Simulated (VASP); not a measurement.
```yaml
crystal:
  lattice:
    - [-0.01681, 3.36179, 3.36179]
    - [3.36179, -0.01681, 3.36179]
    - [3.34498, 3.34498, 0.00000]
  atoms:
    - { symbol: Sr, position: [0.00000, 0.00000, 0.00000] }
    - { symbol: Te, position: [0.50000, 0.50000, 0.50000] }
```

All values below come from PBE GGA, VASP's PBE PAW potentials (set 64) (plane waves; VASP). Settings: 480 eV cut-off, 6×6×6 Γ-centred mesh, Gaussian smearing of 0.050 eV, potentials Sr_sv Te.

Q: Estimate the energy per atom (σ→0).

A: 
- energy per atom (σ→0) = -4.134 eV/atom

Only differences to runs with the same potentials and settings are physical.

The compound is SrTe in the rock salt structure. This cell was strained or had an atom moved on purpose.
